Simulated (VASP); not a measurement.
Level of theory: vdW-DF2, VASP's PBE PAW potentials (set 64) (plane waves; VASP).

VASP ran on this input.

File KPOINTS:
```
Automatic mesh
0
Gamma
17 17 17
0 0 0
```

### POSCAR
```
Pd
1
    0.0000000000     2.0402634289     2.0402634289
    2.0402634289     0.0000000000     2.0402634289
    2.0402634289     2.0402634289     0.0000000000
Pd
1
Direct
  0.0000000000   0.0000000000   0.0000000000
```

### INCAR
```
# general
SYSTEM    =  Pd
PREC      =  Accurate
ENCUT     =  520
LREAL     =  .FALSE.   # projection in real space or not
LASPH     =  .TRUE.   # aspherical one-centre terms

# electronic loop
EDIFF     =  1E-7   # SCF stop (eV)
NELM      =  100   # most electronic steps
ALGO      =  Normal
LMAXMIX   =  4   # l cut-off of mixed one-centre charges

# smearing
ISMEAR    =  -5   # tetrahedra, Bloechl

# functional
GGA       =  ML
LUSE_VDW  =  .TRUE.
AGGAC     =  0.0
ZAB_VDW   =  -1.8867

# ions
ISIF      =  2

# output
LWAVE     =  .FALSE.
LCHARG    =  .TRUE.
LORBIT    =  11
NEDOS     =  601
```

POTCAR, in this order: Pd (PBE.64 set). Program: vasp_std.

Output of the run:

### OSZICAR
```
       N       E                     dE             d eps       ncg     rms          rms(c)
DAV:   1     0.425836272131E+02    0.42584E+02   -0.52198E+03  2994   0.103E+03
DAV:   2    -0.141771741571E+01   -0.44001E+02   -0.43216E+02  3197   0.189E+02
DAV:   3    -0.179808029183E+01   -0.38036E+00   -0.37832E+00  3593   0.209E+01
DAV:   4    -0.180017435564E+01   -0.20941E-02   -0.20904E-02  3437   0.142E+00
DAV:   5    -0.180020656307E+01   -0.32207E-04   -0.32171E-04  3506   0.154E-01    0.459E+00
DAV:   6    -0.165622132037E+01    0.14399E+00   -0.82170E-01  3038   0.801E+00    0.235E+00
DAV:   7    -0.165181377017E+01    0.44076E-02   -0.33114E-03  3166   0.845E-01    0.134E+00
DAV:   8    -0.164985392429E+01    0.19598E-02   -0.11930E-03  3084   0.364E-01    0.218E-02
DAV:   9    -0.164987788822E+01   -0.23964E-04   -0.30250E-05  3803   0.586E-02    0.112E-02
DAV:  10    -0.164988729044E+01   -0.94022E-05   -0.19265E-05  3068   0.487E-02    0.210E-03
DAV:  11    -0.164988792908E+01   -0.63864E-06   -0.46154E-07  3468   0.685E-03    0.179E-03
DAV:  12    -0.164988786597E+01    0.63116E-07   -0.84398E-08  3006   0.288E-03
   1 F= -.16498879E+01 E0= -.16498879E+01  d E =0.000000E+00
```

### OUTCAR
```
------------------------ aborting loop because EDIFF is reached ----------------------------------------
  FORCE on cell =-STRESS in cart. coord.  units (eV):
  Direction    XX          YY          ZZ          XY          YZ          ZX
  --------------------------------------------------------------------------------------
  Total       -0.0052821     -0.0052821     -0.0052821     -0.0000000     -0.0000000     -0.0000000
  in kB       -0.4982322     -0.4982322     -0.4982322     -0.0000000     -0.0000000     -0.0000000
  external PRESSURE =      -0.4982322 kB  Pullay stress =       0.0000000 kB
  volume of cell :       16.99
      direct lattice vectors                 reciprocal lattice vectors
     0.000000000  2.040263429  2.040263429    -0.245066393  0.245066393  0.245066393
     2.040263429  0.000000000  2.040263429     0.245066393 -0.245066393  0.245066393
     2.040263429  2.040263429  0.000000000     0.245066393  0.245066393 -0.245066393
 POSITION                                       TOTAL-FORCE (eV/Angst)
 -----------------------------------------------------------------------------------
      0.00000      0.00000      0.00000         0.000000     -0.000000      0.000000
 -----------------------------------------------------------------------------------
    total drift:                               -0.000000     -0.000000      0.000000
  FREE ENERGIE OF THE ION-ELECTRON SYSTEM (eV)
  ---------------------------------------------------
  free  energy   TOTEN  =        -1.6498878660 eV

  energy  without entropy=       -1.6498878660  energy(sigma->0) =       -1.64988787

 total charge

# of ion       s       p       d       tot
------------------------------------------
    1        0.427   0.327   8.502   9.256
```
(Selected blocks of OUTCAR.)

For a metal the tetrahedron method with Blöchl corrections gives inexact stress and forces.

The compound is Pd in the fcc structure. It was relaxed first, which changed the volume by +15 %.
